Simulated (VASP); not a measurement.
Calculation: LDA (Ceperley-Alder, Perdew-Zunger) with spin-orbit coupling, VASP's LDA PAW potentials (set 64) (plane waves; VASP 6.6.1).

VASP ran on this input.

INCAR:
```
# general
SYSTEM         =  Na3Cd
PREC           =  Accurate
ENCUT          =  300
LREAL          =  F
LASPH          =  T

# electronic loop
EDIFF          =  1E-6
NELM           =  100
ALGO           =  Normal
LMAXMIX        =  4

# smearing
ISMEAR         =  -1
SIGMA          =  0.1

# functional
GGA_COMPAT     =  F

# spin
MAGMOM         =  0.0 0.0 0.0 0.0 0.0 0.0 0.0 0.0 0.0 0.0 0.0 0.0
LSORBIT        =  T
LNONCOLLINEAR  =  T

# ions
ISIF           =  2

# output
LWAVE          =  F
LCHARG         =  F
LORBIT         =  11
```

KPOINTS:
```
K-points
0
gamma
 10 10 10
```

### POSCAR
```
Na3Cd
5.4818310
  0.0000000000   0.7071068043   0.7071068043
  0.7071068043   0.0000000000   0.7071068043
  0.7071068043   0.7071068043   0.0000000000
Na Cd
3 1
Direct
  0.2500000000   0.2500000000   0.2500000000
  0.7500000000   0.7500000000   0.7500000000
  0.5000000000   0.5000000000   0.5000000000
  0.0000000000   0.0000000000   0.0000000000
```

POTCAR, in this order: Na_pv Cd (LDA.64 set). Program: vasp_ncl.

The run wrote:

File OSZICAR:
```
       N       E                     dE             d eps       ncg     rms          rms(c)
DAV:   1     0.256823516650E+03    0.25682E+03   -0.13486E+04  4232   0.121E+03
DAV:   2     0.936250101129E+01   -0.24746E+03   -0.24178E+03  3920   0.395E+02
DAV:   3    -0.581169425259E+01   -0.15174E+02   -0.14864E+02  4336   0.118E+02
DAV:   4    -0.606306558598E+01   -0.25137E+00   -0.25117E+00  4024   0.149E+01
DAV:   5    -0.606743857127E+01   -0.43730E-02   -0.43727E-02  4256   0.200E+00    0.144E+00
DAV:   6    -0.600600169095E+01    0.61437E-01   -0.19939E-01  4096   0.326E+00    0.112E+00
DAV:   7    -0.599908523897E+01    0.69165E-02   -0.79136E-03  4040   0.924E-01    0.733E-01
DAV:   8    -0.599615185261E+01    0.29334E-02   -0.18349E-03  4432   0.443E-01    0.384E-01
DAV:   9    -0.599583515534E+01    0.31670E-03   -0.35926E-04  4208   0.172E-01    0.458E-02
DAV:  10    -0.599583550536E+01   -0.35002E-06   -0.44485E-05  4184   0.843E-02    0.937E-03
DAV:  11    -0.599583564119E+01   -0.13583E-06   -0.49352E-06  4176   0.228E-02
   1 F= -.59958356E+01 E0= -.59672407E+01  d E =-.571898E-01  mag=     0.0000    -0.0000     0.0000
```

OUTCAR:
```
------------------------ aborting loop because EDIFF is reached ----------------------------------------
  FORCE on cell =-STRESS in cart. coord.  units (eV):
  Direction    XX          YY          ZZ          XY          YZ          ZX
  --------------------------------------------------------------------------------------
  Total       -1.0222563     -1.0222563     -1.0222563      0.0000000     -0.0000000      0.0000000
  in kB      -14.0607471    -14.0607471    -14.0607471      0.0000000     -0.0000000      0.0000000
  external PRESSURE =     -14.0607471 kB  Pullay stress =       0.0000000 kB
  volume of cell :      116.48
      direct lattice vectors                 reciprocal lattice vectors
     0.000000000  3.876240000  3.876240000    -0.128990981  0.128990981  0.128990981
     3.876240000  0.000000000  3.876240000     0.128990981 -0.128990981  0.128990981
     3.876240000  3.876240000  0.000000000     0.128990981  0.128990981 -0.128990981
 POSITION                                       TOTAL-FORCE (eV/Angst)
 -----------------------------------------------------------------------------------
      1.93812      1.93812      1.93812        -0.000000     -0.000000     -0.000000
      5.81436      5.81436      5.81436         0.000000      0.000000      0.000000
      3.87624      3.87624      3.87624         0.000000      0.000000      0.000000
      0.00000      0.00000      0.00000         0.000000      0.000000      0.000000
 -----------------------------------------------------------------------------------
    total drift:                               -0.000000     -0.000000     -0.000000
  FREE ENERGIE OF THE ION-ELECTRON SYSTEM (eV)
  ---------------------------------------------------
  free  energy   TOTEN  =        -5.9958356412 eV

  energy  without entropy=       -5.9386458153  energy(sigma->0) =       -5.96724073

 total charge

# of ion       s       p       d       tot
------------------------------------------
    1        0.101   5.970   0.000   6.071
    2        0.101   5.970   0.000   6.071
    3        0.104   5.965   0.000   6.069
    4        0.644   0.196   9.434  10.273
--------------------------------------------------
tot          0.949  18.101   9.434  28.483

 magnetization (x)

# of ion       s       p       d       tot
------------------------------------------
    1        0.000   0.000   0.000   0.000
    2        0.000  -0.000   0.000   0.000
    3        0.000  -0.000   0.000  -0.000
    4        0.000  -0.000   0.000   0.000
--------------------------------------------------
tot          0.000  -0.000   0.000   0.000

 magnetization (y)

# of ion       s       p       d       tot
------------------------------------------
    1        0.000   0.000   0.000   0.000
    2        0.000   0.000   0.000   0.000
    3       -0.000  -0.000   0.000  -0.000
    4        0.000   0.000  -0.000   0.000
--------------------------------------------------
tot          0.000  -0.000  -0.000   0.000

 magnetization (z)

# of ion       s       p       d       tot
------------------------------------------
    1        0.000   0.000   0.000   0.000
    2       -0.000  -0.000   0.000  -0.000
    3       -0.000  -0.000   0.000  -0.000
    4       -0.000   0.000   0.000  -0.000
--------------------------------------------------
tot         -0.000  -0.000   0.000  -0.000

 Ion:    1  E_soc:     -0.0006977

 Ion:    2  E_soc:     -0.0006977

 Ion:    3  E_soc:     -0.0007289

 Ion:    4  E_soc:     -0.0613289
```
(Selected blocks of OUTCAR.)

At this cut-off the stress carries a Pulay error, which pulls relaxed volumes low.

The structure comes from a computed database's Na3Cd entry (Fm-3m); how it stands against other phases isn't given here. The cell was not relaxed at this level. The run is one of a series of settings (GGA_COMPAT = .FALSE., LNONCOLLINEAR = .TRUE., LSORBIT = .TRUE., MAGMOM = 0.0 0.0 0.0 0.0 0.0 0.0 0.0 0.0 0.0 0.0 0.0 0.0, program vasp_ncl against the base run), some of them coarse on purpose.
